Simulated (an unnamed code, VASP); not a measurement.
# GaNCl2 (Cl-GaN-Cl chair bilayer, AB): VASP beside the unnamed code, part 2 of 2

One calculation is typed for both programs; each brings its own data sets and cutoff. How far apart do they land?  The cell is taken from a series of runs on this material, whose earlier steps may have relaxed or scaled it; both programs get it as it stands.

VASP 6.6.1 and the unnamed code.

So far: Starting point; the unnamed code: relaxation, PBE with D4.

## Step 3: VASP: single point, PBE with D4

Level of this step: PBE with D4; plane waves and PAW (Cl, N, Ga_d) (VASP).

The same cell, functional, mesh and smearing now go to VASP, with its own data sets and cutoff.

Lines of VASP's logs that name or quote its potential files are left out.

INCAR reads:

```
SYSTEM = GaNCl2
PREC = Accurate
ENCUT = 520
EDIFF = 1E-06
NELM = 120
ISMEAR = -1
SIGMA = 0.05
LREAL = .FALSE.
ALGO = Normal
GGA = PE
IVDW = 13
NBANDS = 40
LORBIT = 11
LWAVE = .FALSE.
LCHARG = .FALSE.
ISIF = 2
LDIPOL = .TRUE.
IDIPOL = 3
DIPOL = 0.5 0.5 0.498
LVHAR = .TRUE.
LASPH = .TRUE.
GGA_COMPAT = .FALSE.
NELMDL = -8
KPAR = 2
```

POSCAR reads:

```
GaNCl2
1.0
    3.1845000000      0.0000000000      0.0000000000
   -1.5922500000      2.7578580000      0.0000000000
    0.0000000000      0.0000000000     55.6266670000
Cl N Ga
4 2 2
Direct
    0.6666666667      0.3333333333      0.3892018193
    0.3333333333      0.6666666667      0.4721356575
    0.0000000000      0.0000000000      0.5278643245
    0.6666666667      0.3333333333      0.6107981807
    0.6666666667      0.3333333333      0.4203020109
    0.0000000000      0.0000000000      0.5589645161
    0.3333333333      0.6666666667      0.4318672014
    0.6666666667      0.3333333333      0.5705297245
```

KPOINTS reads:

```
Automatic mesh
0
Gamma
12 12 1
0 0 0
```

Potentials, in the order of the species: Cl, N and Ga_d (PBE family, release 64).

Run with:

```
> mpirun -np 2 vasp_std
```

Numbers of over 12 decimals in the logs are rounded to 6 here.

Output:

```text
[banner, memory and clock lines left out]
running    2 mpi-ranks, on    1 nodes
 distrk:  each k-point on    1 cores,    2 groups
 distr:  one band on    1 cores,    1 groups

 POSCAR found type information on POSCAR ClN Ga
 POSCAR found :  3 types and       8 ions
 LDA part: xc-table for (Slater+PW92), standard interpolation
|                                                                             |
|           W    W    AA    RRRRR   N    N  II  N    N   GGGG   !!!           |
|           W    W   A  A   R    R  NN   N  II  NN   N  G    G  !!!           |
|           W    W  A    A  R    R  N N  N  II  N N  N  G       !!!           |
|           W WW W  AAAAAA  RRRRR   N  N N  II  N  N N  G  GGG   !            |
|           WW  WW  A    A  R   R   N   NN  II  N   NN  G    G                |
|           W    W  A    A  R    R  N    N  II  N    N   GGGG   !!!           |
|                                                                             |
|     One of the lattice vectors is very long (>50 A), but AMIN is rather     |
|     large. This can spoil convergence since charge sloshing might occur     |
|     along the long lattice vector. If problems with convergence are         |
|     observed, try to decrease AMIN to a smaller value (e.g. 0.01).          |
|     Note: This warning only applies if the self-consistency cycle is        |
|     used.                                                                   |
|                                                                             |

 POSCAR, INCAR and KPOINTS ok, starting setup
 FFT: planning ... GRIDC
 FFT: planning ... GRID_SOFT
 FFT: planning ... GRID
 WAVECAR not read
 entering main loop
       N       E                     dE             d eps       ncg     rms          rms(c)
DAV:   1     0.628186289702E+03    0.62819E+03   -0.26390E+04  1704   0.140E+03
DAV:   2     0.850050574910E+02   -0.54318E+03   -0.52405E+03  2080   0.324E+02
DAV:   3    -0.270956234735E+02   -0.11210E+03   -0.11003E+03  1968   0.147E+02
DAV:   4    -0.339111434271E+02   -0.68155E+01   -0.66759E+01  2240   0.446E+01
DAV:   5    -0.340654689544E+02   -0.15433E+00   -0.15393E+00  1904   0.608E+00
DAV:   6    -0.340732259234E+02   -0.77570E-02   -0.77559E-02  2328   0.134E+00
DAV:   7    -0.340733662248E+02   -0.14030E-03   -0.14030E-03  1968   0.151E-01
DAV:   8    -0.340733686430E+02   -0.24181E-05   -0.24182E-05  2296   0.247E-02    0.212E+01
DAV:   9    -0.306348470856E+02    0.34385E+01   -0.68283E+00  2368   0.552E+01    0.109E+01
DAV:  10    -0.330556526775E+02   -0.24208E+01   -0.10832E+01  2152   0.281E+01    0.959E+00
DAV:  11    -0.339263840441E+02   -0.87073E+00   -0.19843E+01  2368   0.318E+01    0.187E+01
DAV:  12    -0.313941437841E+02    0.25322E+01   -0.25455E+00  1832   0.767E+00    0.657E+00
DAV:  13    -0.315799291719E+02   -0.18579E+00   -0.30452E+00  2584   0.136E+01    0.824E+00
DAV:  14    -0.307824705919E+02    0.79746E+00   -0.20847E+00  2288   0.129E+01    0.199E+00
[...]
DAV:  39    -0.305844490367E+02    0.16343E-04   -0.43117E-06  1672   0.276E-02    0.699E-02
DAV:  40    -0.305844353541E+02    0.13683E-04   -0.13860E-05  2032   0.364E-02    0.532E-02
DAV:  41    -0.305844240498E+02    0.11304E-04   -0.22766E-06  1560   0.124E-02    0.488E-02
DAV:  42    -0.305844128191E+02    0.11231E-04   -0.54768E-07  1144   0.783E-03    0.449E-02
DAV:  43    -0.305843834704E+02    0.29349E-04   -0.72647E-06  1712   0.338E-02    0.230E-02
DAV:  44    -0.305843772075E+02    0.62629E-05   -0.41045E-06  1792   0.196E-02    0.175E-02
DAV:  45    -0.305843759238E+02    0.12837E-05   -0.16749E-06  1296   0.127E-02    0.138E-02
DAV:  46    -0.305843758292E+02    0.94527E-07   -0.96640E-07  1280   0.874E-03
   1 F= -.32692613E+02 E0= -.32688587E+02  d E =-.805197E-02
```

Hardware: 2 MPI ranks of Intel Xeon Platinum 8375C at 2.90GHz (Ice Lake), shared host.

From OUTCAR (step 3):

```text
ion  position               nearest neighbor table
   1  0.667  0.333  0.389-   5 1.73
   2  0.333  0.667  0.472-   7 2.24
   3  0.000  0.000  0.528-   6 1.73
   4  0.667  0.333  0.611-   8 2.24
   5  0.667  0.333  0.420-   1 1.73   7 1.95   7 1.95   7 1.95
   6  0.000  0.000  0.559-   3 1.73   8 1.95   8 1.95   8 1.95
   7  0.333  0.667  0.432-   5 1.95   5 1.95   5 1.95   2 2.24
   8  0.667  0.333  0.571-   6 1.95   6 1.95   6 1.95   4 2.24

  LATTYP: Found a hexagonal cell.
 ALAT       =     3.1845000000
 C/A-ratio  =    17.4679437902

 Subroutine GETGRP returns: Found  6 space group operations
 (whereof  6 operations were pure point group operations)

The static configuration has the point symmetry C_3v.

 Found     19 irreducible k-points:

   k-points           NKPTS =     19   k-points in BZ     NKDIM =     19   number of bands    NBANDS=     40

   dimension x,y,z NGX =    24 NGY =   24 NGZ =  420
   dimension x,y,z NGXF=    48 NGYF=   48 NGZF=  840

   ENCUT  =  520.0 eV  38.22 Ry    6.18 a.u.   5.92  5.92103.43*2*pi/ulx,y,z

   NELECT =      64.0000    total number of electrons

 k-points in reciprocal lattice and weights: Automatic mesh
   0.00000000  0.00000000  0.00000000       0.007
   0.08333333 -0.00000000  0.00000000       0.042
   0.16666667  0.00000000  0.00000000       0.042
   0.25000000 -0.00000000  0.00000000       0.042
   0.33333333 -0.00000000  0.00000000       0.042
   0.41666667  0.00000000  0.00000000       0.042
   0.50000000 -0.00000000  0.00000000       0.021
   0.08333333  0.08333333  0.00000000       0.042
   0.16666667  0.08333333  0.00000000       0.083
[...]
0.33333333  0.25000000  0.00000000       0.083
   0.33333333  0.33333333  0.00000000       0.014

 dipolmoment           0.000000      0.000000      0.142967 electrons x Angstroem

 average (electrostatic) potential at core
       1 -99.9484       2 -97.4863       3 -99.1401       4 -96.9887       5 -73.6167
       6 -72.9350       7 -73.8769       8 -73.2366

 E-fermi :  -2.3008

 k-point     1 :       0.0000    0.0000    0.0000
  band No.  band energies     occupation
    ...
     29      -2.8231      1.99994
     30      -2.8231      1.99994
     31      -2.5849      1.99321
     32      -2.2560      0.57968
     33      -2.2560      0.57968
     34      -1.6584      0.00001
     35      -0.6928      0.00000
     36       0.2962      0.00000
     37       1.0433      0.00000
     38       1.2470      0.00000
    ...

 k-point     2 :       0.0833   -0.0000    0.0000
  band No.  band energies     occupation
    ...
     29      -3.2007      2.00000
     30      -2.8829      1.99998
     31      -2.6187      1.99654
     32      -2.3156      1.14747
     33      -2.3152      1.14379
     34      -1.3863      0.00000
     35      -0.4711      0.00000
     36       0.4964      0.00000
     37       1.1753      0.00000
     38       1.3812      0.00000
    ...

 k-point     3 :       0.1667    0.0000    0.0000
  band No.  band energies     occupation
    ...
     28      -4.0168      2.00000
     29      -3.4306      2.00000
     30      -3.4015      2.00000
     31      -3.0413      2.00000
     32      -2.4734      1.93863
     33      -1.8972      0.00062
     34      -0.9354      0.00000
     35       0.0727      0.00000
     36       0.9838      0.00000
     37       1.5578      0.00000
    ...

  DFT-D4 for vdW energy calculation

  Edisp (eV):   -2.10824

  Total       9.62465     9.62465    -1.87898    -0.00000     0.00000     0.00000
  in kB      31.56453    31.56453    -6.16221    -0.00000     0.00000     0.00000
  external pressure =       18.99 kB  Pullay stress =        0.00 kB

  energy-cutoff  :      520.00
  volume of cell :      488.54
      direct lattice vectors                 reciprocal lattice vectors
     3.184500000  0.000000000  0.000000000     0.314021039  0.181300125  0.000000000
    -1.592250000  2.757858000  0.000000000     0.000000000  0.362600250  0.000000000
     0.000000000  0.000000000 55.626667000     0.000000000  0.000000000  0.017976989

 POSITION                                       TOTAL-FORCE (eV/Angst)
 -----------------------------------------------------------------------------------
      1.59225      0.91929     21.65000        -0.000000     -0.000000     -1.317568
     -0.00000      1.83857     26.26333         0.000000     -0.000000     -1.390359
      0.00000      0.00000     29.36333         0.000000     -0.000000     -1.225219
      1.59225      0.91929     33.97667        -0.000000     -0.000000     -1.460679
      1.59225      0.91929     23.38000        -0.000000      0.000000      0.643040
      0.00000      0.00000     31.09333         0.000000      0.000000      0.588180
     -0.00000      1.83857     24.02333         0.000000     -0.000000      2.145398
      1.59225      0.91929     31.73667        -0.000000     -0.000000      2.017208
 -----------------------------------------------------------------------------------
    total drift:                                0.000002     -0.000001      0.000129

  FREE ENERGIE OF THE ION-ELECTRON SYSTEM (eV)
  ---------------------------------------------------
  free  energy   TOTEN  =       -32.6926126778 eV

  energy  without entropy=      -32.6845607057  energy(sigma->0) =      -32.68858669

 vacuum level on the upper side and lower side of the slab         4.095         1.149

 total charge
# of ion       s       p       d       tot
------------------------------------------
    1        1.615   3.470   0.000   5.085
    2        1.612   3.501   0.000   5.113
    3        1.620   3.454   0.000   5.075
    4        1.615   3.476   0.000   5.090
    5        1.245   2.485   0.000   3.731
    6        1.235   2.495   0.000   3.730
    7        0.791   0.842  10.153  11.787
    8        0.786   0.846  10.154  11.786
--------------------------------------------------
tot         10.520  20.570  20.308  51.397

[... 3 further parts left out ...]
```

## Step 4: Side by side

Known differences besides the PAW data sets themselves: the unnamed code cuts the interaction across the vacuum, VASP repeats the sheet with a dipole correction; the cutoff is 420 eV in the unnamed code and 520 eV in VASP. Total energies have different zeros and are not compared.

Forces (eV/Å; atoms numbered as in POSCAR):

```
atom       unnamed x, y, z          VASP x, y, z
 Cl1  0.000, 0.000, -1.461  0.000, 0.000, -1.318
 Cl2  0.000, 0.000, -1.372  0.000, 0.000, -1.390
 Cl3  0.000, 0.000, -1.378  0.000, 0.000, -1.225
 Cl4  0.000, 0.000, -1.445  0.000, 0.000, -1.461
  N5   0.000, 0.000, 0.791   0.000, 0.000, 0.643
  N6   0.000, 0.000, 0.740   0.000, 0.000, 0.588
 Ga7   0.000, 0.000, 2.131   0.000, 0.000, 2.145
 Ga8   0.000, 0.000, 1.993   0.000, 0.000, 2.017
```

The forces differ by 61 meV/Å r.m.s., which is 7.4 % of the r.m.s. force of 0.84 eV/Å (both taken over all components).

## Step 5: Summary of results

```
r.m.s. force difference (single point, PBE with D4) : 7.4 % of the r.m.s. force
```

The r.m.s. force difference is 7.4 % of the r.m.s. force (single point, PBE with D4), beyond the 3 % picked in this series as the mark of a large difference. No further run finished for the single point, PBE with D4 pair, so its cause stays open. 1 further run on this material is not shown. Differences of this kind measure data sets and numerical settings, not the functional's error against experiment.

[Lines on the potential files, build, host, timing and source positions are cut from VASP's logs without a mark.]

[Logs are printed without paths, hosts, clocks, repeated set-up lines and the standing remarks that a program may print on its own settings, such as how far it seeks lower states.]

[Hosts, paths, dates, database ids (printed as entryN), source tags and the programs' standing remarks are cut or masked in the printed files.]
